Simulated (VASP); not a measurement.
Computed with PBE GGA with D3 dispersion (Becke-Johnson damping) with spin-orbit coupling, VASP's PBE PAW potentials (set 64) (plane waves; VASP 6.6.1).

Input for VASP

**INCAR**
```
ALGO  =  Normal
EDIFF  =  1E-6
ENCUT  =  520
GGA  =  PE
GGA_COMPAT  =  .False.
ISMEAR  =  0
IVDW  =  12
LASPH  =  .True.
LCHARG  =  .False.
LMAXMIX  =  4
LREAL  =  .False.
LSORBIT  =  .True.
LWAVE  =  .False.
MAGMOM  =  0 0 0 0 0 0 0 0 0 0 0 0
NELM  =  100
PREC  =  Accurate
SIGMA  =  0.05
SYSTEM  =  Cu3N
```

File KPOINTS:
```
Automatic mesh
0
Gamma
5 5 5
```

**POSCAR**
```
Cu3N
3.7859070
  1.0000000265   0.0000000000   0.0000000000
  0.0000000000   1.0000000265   0.0000000000
  0.0000000000   0.0000000000   1.0000000265
Cu N
3 1
Cart
  0.5000000133   0.0000000000   0.0000000000
  0.0000000000   0.5000000133   0.0000000000
  0.0000000000   0.0000000000   0.5000000133
  0.0000000000   0.0000000000   0.0000000000
```

File KPOINTS_OPT:
```
k-points along high-symmetry lines
8
Line-mode
Reciprocal
  0.000000   0.000000   0.000000 ! GAMMA
  0.000000   0.500000   0.000000 ! X

  0.000000   0.500000   0.000000 ! X
  0.500000   0.500000   0.000000 ! M

  0.500000   0.500000   0.000000 ! M
  0.000000   0.000000   0.000000 ! GAMMA

  0.000000   0.000000   0.000000 ! GAMMA
  0.500000   0.500000   0.500000 ! R

  0.500000   0.500000   0.500000 ! R
  0.000000   0.500000   0.000000 ! X

  0.500000   0.500000   0.500000 ! R
  0.500000   0.500000   0.000000 ! M
```

POTCAR, in this order: Cu N (PBE.64 set). Program: vasp_ncl.

What VASP printed:

File OUTCAR:
```
 ion  position               nearest neighbor table
   1  0.500  0.000  0.000-   4 1.89   4 1.89   2 2.68   3 2.68   2 2.68   2 2.68   3 2.68   3 2.68
                             3 2.68   2 2.68
   2  0.000  0.500  0.000-   4 1.89   4 1.89   1 2.68   3 2.68   1 2.68   3 2.68   3 2.68   3 2.68
                             1 2.68   1 2.68
   3  0.000  0.000  0.500-   4 1.89   4 1.89   1 2.68   1 2.68   2 2.68   2 2.68   2 2.68   2 2.68
                             1 2.68   1 2.68
   4  0.000  0.000  0.000-   1 1.89   2 1.89   3 1.89   3 1.89   2 1.89   1 1.89
  LATTYP: Found a simple cubic cell.
 ALAT       =     3.7859071005
 Subroutine PRICEL returns:
 Original cell was already a primitive cell.
 Subroutine GETGRP returns: Found 48 space group operations
The static configuration has the point symmetry O_h .
The dynamic configuration has the point symmetry O_h .
The overall configuration has the point symmetry O_h .
 Subroutine INISYM returns: Found 48 space group operations
 Subroutine IBZKPT returns following result:
 Found     10 irreducible k-points:

 Following reciprocal coordinates:
            Coordinates               Weight
  0.000000  0.000000  0.000000      1.000000
  0.200000  0.000000  0.000000      6.000000
  0.400000  0.000000  0.000000      6.000000
  0.200000  0.200000  0.000000     12.000000
  0.400000  0.200000  0.000000     24.000000
  0.400000  0.400000  0.000000     12.000000
  0.200000  0.200000  0.200000      8.000000
  0.400000  0.200000  0.200000     24.000000
  0.400000  0.400000  0.200000     24.000000
  0.400000  0.400000  0.400000      8.000000
   k-points           NKPTS =     10   k-points in BZ     NKDIM =     10   number of bands    NBANDS=     46
   number of dos      NEDOS =    301   number of ions     NIONS =      4
   total plane-waves  NPLWV =  21952
   dimension x,y,z NGX =    28 NGY =   28 NGZ =   28
   dimension x,y,z NGXF=    56 NGYF=   56 NGZF=   56
   ions per type =               3   1
   PREC   = accura    normal or accurate (medium, high low for compatibility)
   ISTART =      0    job   : 0-new  1-cont  2-samecut
   ICHARG =      2    charge: 1-file 2-atom 10-const
   ISPIN  =      1    spin polarized calculation?
   LNONCOLLINEAR =      T non collinear calculations
   LSORBIT =      T    spin-orbit coupling
   INIWAV =      1    electr: 0-lowe 1-rand  2-diag
   ENCUT  =  520.0 eV  38.22 Ry    6.18 a.u.   7.04  7.04  7.04*2*pi/ulx,y,z
   NELM   =    100;   NELMIN=  2; NELMDL= -5     # of ELM steps
   EDIFF  = 0.1E-05   stopping-criterion for ELM
   LREAL  =      F    real-space projection
   NLSPLINE    = F    spline interpolate recip. space projectors
   LMAXMIX     =    4 max onsite mixed and CHGCAR
   VOSKOWN=      0    Vosko Wilk Nusair interpolation
   EDIFFG = 0.1E-04   stopping-criterion for IOM
   NSW    =      0    number of steps for IOM
   NBLOCK =      1;   KBLOCK =      1    inner block; outer block
   IBRION =     -1    ionic relax: 0-MD 1-quasi-New 2-CG
   NFREE  =      0    steps in history (QN), initial steepest desc. (CG)
   ISIF   =      2    stress and relaxation
   ISYM   =      2    0-nonsym 1-usesym 2-fastsym
   TEIN   =    0.0    initial temperature
   TEBEG  =    0.0;   TEEND  =   0.0 temperature during run
   SMASS  =  -3.00    Nose mass-parameter (am)
   PSTRESS=    0.0 pullay stress
   NELECT =      38.0000    total number of electrons
   EFERMI =   0.00;   METHOD = LEGACY
   ISMEAR =     0;   SIGMA  =   0.05  broadening in eV -4-tet -1-fermi 0-gaus
   IALGO  =     38    algorithm
   LDIAG  =      T    sub-space diagonalisation (order eigenvalues)
   IMIX   =      4    mixing-type and parameters
     AMIX     =   0.40;   BMIX     =  1.00
     AMIX_MAG =   1.60;   BMIX_MAG =  1.00
     AMIN     =   0.10
   GGA     = PE    functional components
   VOSKOWN =     0    Vosko Wilk Nusair interpolation
   LHFCALC =     F    Hartree Fock is set to
...
```

### OSZICAR
```
       N       E                     dE             d eps       ncg     rms          rms(c)
DAV:   1     0.365322411617E+03    0.36532E+03   -0.16862E+04   920   0.264E+03
DAV:   2     0.415864294797E+02   -0.32374E+03   -0.31374E+03   920   0.495E+02
DAV:   3    -0.176241609568E+02   -0.59211E+02   -0.55811E+02  1160   0.237E+02
DAV:   4    -0.229757113538E+02   -0.53516E+01   -0.52203E+01  1392   0.765E+01
DAV:   5    -0.231026555456E+02   -0.12694E+00   -0.12654E+00  1216   0.151E+01    0.157E+01
DAV:   6    -0.204677408915E+02    0.26349E+01   -0.47836E+01  1210   0.155E+02    0.961E+00
DAV:   7    -0.183684815633E+02    0.20993E+01   -0.11058E+01  1138   0.860E+01    0.284E+00
DAV:   8    -0.184267906169E+02   -0.58309E-01   -0.12063E+00  1294   0.917E+00    0.163E+00
DAV:   9    -0.183977663498E+02    0.29024E-01   -0.46958E-02  1300   0.392E+00    0.319E-01
DAV:  10    -0.183965849889E+02    0.11814E-02   -0.11048E-02  1272   0.163E+00    0.194E-01
DAV:  11    -0.183962267837E+02    0.35821E-03   -0.72543E-03  1428   0.991E-01    0.107E-01
DAV:  12    -0.183959772358E+02    0.24955E-03   -0.11809E-03  1414   0.417E-01    0.678E-02
DAV:  13    -0.183959894974E+02   -0.12262E-04   -0.91924E-04  1326   0.236E-01    0.405E-02
DAV:  14    -0.183959475109E+02    0.41987E-04   -0.22403E-04  1352   0.207E-01    0.723E-03
DAV:  15    -0.183959501182E+02   -0.26074E-05   -0.27882E-05  1118   0.598E-02    0.424E-03
DAV:  16    -0.183959497332E+02    0.38505E-06   -0.43631E-06  1026   0.251E-02
   1 F= -.19804437E+02 E0= -.19804437E+02  d E =-.270339E-11  mag=     0.0000     0.0000    -0.0000
       N       E                     dE             ncg
       N       E                     dE             ncg
       N       E                     dE             ncg
       N       E                     dE             ncg
       N       E                     dE             ncg
```

**OUTCAR**
```
------------------------ aborting loop because EDIFF is reached ----------------------------------------
 Edisp (eV)   -1.40849
  FORCE on cell =-STRESS in cart. coord.  units (eV):
  Direction    XX          YY          ZZ          XY          YZ          ZX
  --------------------------------------------------------------------------------------
  Total      -0.06795    -0.06795    -0.06795    -0.00000    -0.00000     0.00000
  in kB      -2.00639    -2.00639    -2.00639    -0.00000    -0.00000     0.00000
  external pressure =       -2.01 kB  Pullay stress =        0.00 kB
  volume of cell :       54.26
      direct lattice vectors                 reciprocal lattice vectors
     3.785907100  0.000000000  0.000000000     0.264137490  0.000000000  0.000000000
     0.000000000  3.785907100  0.000000000     0.000000000  0.264137490  0.000000000
     0.000000000  0.000000000  3.785907100     0.000000000  0.000000000  0.264137490
  FREE ENERGIE OF THE ION-ELECTRON SYSTEM (eV)
  ---------------------------------------------------
  free  energy   TOTEN  =       -19.8044370333 eV

  energy  without entropy=      -19.8044370333  energy(sigma->0) =      -19.80443703

 Ion:    1  E_soc:     -0.0124478

 Ion:    2  E_soc:     -0.0124478

 Ion:    3  E_soc:     -0.0124478

 Ion:    4  E_soc:      0.0000401
```
(Selected blocks of OUTCAR.)

File OUTCAR:
```
 val. band max:        4.7999804803   @ k =   0.4000   0.4000   0.4000

 cond. band min:       6.2136270135   @ k =   0.0000   0.0000   0.0000


 Fermi energy:         5.0253671757

 k-point     1 :       0.0000    0.0000    0.0000
  band No.  band energies     occupation
      1     -11.8824      1.00000
      2     -11.8824      1.00000
      3      -0.2301      1.00000
      4      -0.2301      1.00000
      5       0.2439      1.00000
      6       0.2439      1.00000
      7       0.2439      1.00000
      8       0.2439      1.00000
      9       0.2782      1.00000
     10       0.2782      1.00000
     11       1.1468      1.00000
     12       1.1468      1.00000
     13       1.1468      1.00000
     14       1.1468      1.00000
     15       1.1631      1.00000
     16       1.1631      1.00000
     17       1.5815      1.00000
     18       1.5815      1.00000
     19       1.5815      1.00000
     20       1.5815      1.00000
     21       2.5167      1.00000
     22       2.5167      1.00000
     23       2.5167      1.00000
     24       2.5167      1.00000
     25       2.7252      1.00000
     26       2.7252      1.00000
     27       2.7252      1.00000
     28       2.7252      1.00000
     29       2.7694      1.00000
     30       2.7694      1.00000
     31       3.2017      1.00000
     32       3.2017      1.00000
     33       3.3128      1.00000
     34       3.3128      1.00000
     35       3.3128      1.00000
     36       3.3128      1.00000
     37       3.3325      1.00000
     38       3.3325      1.00000
     39       6.2136      0.00000
     40       6.2136      0.00000
     41      10.5370      0.00000
     42      10.5370      0.00000
     43      10.5370      0.00000
     44      10.5370      0.00000
     45      11.7684      0.00000
     46      11.7722      0.00000

 k-point     2 :       0.2000    0.0000    0.0000
  band No.  band energies     occupation
      1     -11.7411      1.00000
      2     -11.7411      1.00000
...
```

The structure comes from a measured Cu3N entry (Pm-3m) of the Crystallography Open Database, whose conditions weren't checked. It was relaxed first.
